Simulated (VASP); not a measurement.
Input:

```yaml
crystal:
  lattice:
    - [0.00000, 1.77833, 1.77833]
    - [1.77833, 0.00000, 1.77833]
    - [1.77833, 1.77833, 0.00000]
  atoms:
    - { symbol: C, position: [0.00000, 0.00000, 0.00000] }
    - { symbol: C, position: [0.25000, 0.25000, 0.25000] }
```

Computed with PBEsol GGA, VASP's PBE PAW potentials (set 64) (plane waves; VASP 6.6.1). Numerical set-up: 600 eV cut-off, 12×12×12 Γ-centred mesh, Gaussian smearing of 0.050 eV, potentials C.

Each relaxation starts from this cell; other phases were not tried. The cell is slightly stretched at this level (its pressure is -0.65 GPa, not zero), so the changes below include the release of that stretch as well as the effect of the applied pressure.

### Question
The cell is relaxed at 1 GPa. What happens?

### Answer
The volume per atom goes from 5.62 to 5.60 Å³ (-0.4 %), and the cell becomes a = 3.5523 Å, b = 3.5523 Å, c = 3.5523 Å, α = 90.00°, β = 90.00°, γ = 90.00°, space group Fd-3m. The gap on the mesh goes from 4.06 to 4.06 eV.

### Question
The cell is relaxed at 20 GPa. What happens?

### Answer
The volume per atom goes from 5.62 to 5.39 Å³ (-4.2 %), and the cell becomes a = 3.506 Å, b = 3.506 Å, c = 3.506 Å, α = 90.00°, β = 90.00°, γ = 90.00°, space group Fd-3m. The gap on the mesh goes from 4.06 to 4.16 eV.

Failed runs are left out, and for metals the shear rows, which the mesh's noise covers.

The compound is C in the diamond structure.
